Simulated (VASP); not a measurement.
Here is a VASP 6.6.1 calculation.

INCAR

```
PREC     = Accurate       # precision mode
ENCUT    = 400            # plane-wave cutoff, eV
EDIFF    = 1E-7           # SCF threshold, eV
ISMEAR   = 0              # smearing method
SIGMA    = 0.005          # smearing width, eV
LREAL    = F              # projectors in reciprocal space
LASPH    = T              # aspherical terms in the spheres
NELM     = 100            # most SCF steps
ALGO     = Fast           # electronic algorithm
ISIF     = 2              # what is computed and relaxed
LWAVE    = F              # write WAVECAR
LCHARG   = F              # write CHGCAR
GGA      = PE             # functional
IVDW     = 12             # dispersion correction
NBANDS   = 24             # bands
ISYM     = 0
```

KPOINTS

```
regular mesh
0
Gamma
  1 1 1
```

File POSCAR:

```
SiCl4
1.0
   13.6392887914      0.0000000000      0.0000000000
    0.0000000000     14.1392887914      0.0000000000
    0.0000000000      0.0000000000     14.6392887914
Si Cl
1 4
Direct
    0.5027000000      0.5045000000      0.5007000000
    0.4661000000      0.5920000000      0.6058000000
    0.5364000000      0.3742000000      0.5508000000
    0.3875000000      0.4937000000      0.4130000000
    0.6208000000      0.5582000000      0.4334000000
```

Potentials or basis: VASP PAW PBE potentials, release 64 (Si, Cl).

Run with:

```console
$ cat potpaw_PBE.64/Si/POTCAR potpaw_PBE.64/Cl/POTCAR > POTCAR
$ mpirun -np 4 vasp_gam > vasp.out
```

Q: Estimate the gap between the frontier levels.

A: 6.17 eV.

Q: Estimate the largest force.

A: 0.057 eV/Å.

Forces on the atoms (eV/Å):
```
Si   0.001  0.008  0.023
Cl   0.014 -0.034 -0.043
Cl  -0.010  0.039 -0.017
Cl   0.025  0.002  0.019
Cl  -0.029 -0.014  0.017
```

A hybrid or GW would open this gap; PBE tends to underestimate it.

Cost: the PBE+D3(BJ) single point behind this (5 atoms in its input) took 60 s on 4 MPI ranks of Intel Xeon Platinum 8559C (Emerald Rapids). The host was shared with other jobs.
